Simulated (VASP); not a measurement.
Calculation: PBE GGA, VASP's PBE PAW potentials (set 64) (plane waves; VASP).

VASP input:

### INCAR
```
! general
SYSTEM =Pd(100) slab
PREC   =Normal
ENCUT  =400
LREAL  =.False.
LASPH  =.True.

! electronic loop
EDIFF  =1E-6
NELM   =100
NELMIN =4
ALGO   =Normal
LMAXMIX=4

! smearing
ISMEAR =1
SIGMA  =0.1

! functional
GGA    =PE

! output
LWAVE  =.False.
LCHARG =.False.
LORBIT =11
LVHAR  =.True.

! other
LDIPOL =.True.
IDIPOL =3
DIPOL  =0.5 0.5 0.5
```

**POSCAR**
```
Pd(100) slab
1
    2.7882083655     0.0000000000     0.0000000000
    0.0000000000     2.7882083655     0.0000000000
    0.0000000000     0.0000000000    27.0342109239
Pd
6
Direct
  0.0000000000   0.5000000000   0.3194799947
  0.5000000000   0.0000000000   0.3913940832
  0.0000000000   0.5000000000   0.4637134942
  0.5000000000   0.0000000000   0.5362865058
  0.0000000000   0.5000000000   0.6086059168
  0.5000000000   0.0000000000   0.6805200053
```

**KPOINTS**
```
Regular mesh
0
G
  10 10 1
```

POTCAR, in this order: Pd (PBE.64 set). Program: vasp_std. Read from the step before: WAVECAR.

Output

**OUTCAR**
```
 ion  position               nearest neighbor table
   1  0.000  0.500  0.319-   2 2.77   2 2.77   2 2.77   2 2.77
   2  0.500  0.000  0.391-   1 2.77   1 2.77   1 2.77   1 2.77   3 2.78   3 2.78   3 2.78   3 2.78
  LATTYP: Found a simple tetragonal cell.
 ALAT       =     2.7882083655
 C/A-ratio  =     9.6959076870
 Subroutine PRICEL returns:
 Original cell was already a primitive cell.
 Subroutine GETGRP returns: Found 16 space group operations
The static configuration has the point symmetry D_2d.
 The point group associated with its full space group is D_4h.
The dynamic configuration has the point symmetry D_2d.
 Subroutine INISYM returns: Found 16 space group operations
 Subroutine IBZKPT returns following result:
 Found     21 irreducible k-points:

 Following reciprocal coordinates:
            Coordinates               Weight
  0.000000  0.000000  0.000000      1.000000
  0.100000  0.000000  0.000000      4.000000
  0.200000  0.000000  0.000000      4.000000
  0.300000  0.000000  0.000000      4.000000
  0.400000  0.000000  0.000000      4.000000
  0.500000  0.000000  0.000000      2.000000
  0.100000  0.100000  0.000000      4.000000
...
```

OSZICAR:
```
       N       E                     dE             d eps       ncg     rms          rms(c)
DAV:   1    -0.298477973434E+02   -0.29848E+02   -0.84872E-03  1916   0.597E-01    0.477E-01
DAV:   2    -0.299812324884E+02   -0.13344E+00   -0.57851E-01  1848   0.537E+00    0.379E+00
DAV:   3    -0.298452831825E+02    0.13595E+00   -0.36318E-01  1876   0.456E+00    0.228E-01
DAV:   4    -0.298456199916E+02   -0.33681E-03   -0.44677E-03  1604   0.438E-01    0.808E-02
DAV:   5    -0.298456085787E+02    0.11413E-04   -0.29374E-04  1664   0.115E-01    0.136E-02
DAV:   6    -0.298456156427E+02   -0.70639E-05   -0.24395E-05  1616   0.365E-02    0.885E-03
DAV:   7    -0.298456158699E+02   -0.22724E-06   -0.24331E-06   852   0.140E-02
   1 F= -.29845616E+02 E0= -.29846579E+02  d E =0.289045E-02
```

**OUTCAR**
```
------------------------ aborting loop because EDIFF is reached ----------------------------------------
  FORCE on cell =-STRESS in cart. coord.  units (eV):
  Direction    XX          YY          ZZ          XY          YZ          ZX
  --------------------------------------------------------------------------------------
  Total       -2.0967312     -2.0967312     -0.3119972      0.0000000      0.0000000      0.0000000
  in kB      -15.9841367    -15.9841367     -2.3784672      0.0000000      0.0000000      0.0000000
  external PRESSURE =     -11.4489135 kB  Pullay stress =       0.0000000 kB
  volume of cell :      210.17
      direct lattice vectors                 reciprocal lattice vectors
     2.788208366  0.000000000  0.000000000     0.358653253  0.000000000  0.000000000
     0.000000000  2.788208366  0.000000000     0.000000000  0.358653253  0.000000000
     0.000000000  0.000000000 27.034210924     0.000000000  0.000000000  0.036990168
 POSITION                                       TOTAL-FORCE (eV/Angst)
 -----------------------------------------------------------------------------------
      0.00000      1.39410      8.63689         0.000000     -0.000000     -0.001312
      1.39410      0.00000     10.58103        -0.000000     -0.000000      0.003193
      0.00000      1.39410     12.53613        -0.000000     -0.000000     -0.008910
      1.39410      0.00000     14.49808         0.000000     -0.000000      0.008910
      0.00000      1.39410     16.45318         0.000000      0.000000     -0.003193
      1.39410      0.00000     18.39732        -0.000000     -0.000000      0.001312
 -----------------------------------------------------------------------------------
    total drift:                                0.000000      0.000000     -0.000000
  FREE ENERGIE OF THE ION-ELECTRON SYSTEM (eV)
  ---------------------------------------------------
  free  energy   TOTEN  =       -29.8456158699 eV

  energy  without entropy=      -29.8485063212  energy(sigma->0) =      -29.84657935

 total charge

# of ion       s       p       d       tot
------------------------------------------
    1        0.429   0.284   8.522   9.235
    2        0.468   0.446   8.454   9.367
    3        0.474   0.442   8.460   9.376
    4        0.474   0.442   8.460   9.376
    5        0.468   0.446   8.454   9.367
    6        0.429   0.284   8.522   9.235
--------------------------------------------------
tot          2.743   2.345  50.870  55.958
```
(Selected blocks of OUTCAR.)

The cell is a thin slab with vacuum, built from Pd (fcc): (100) face.
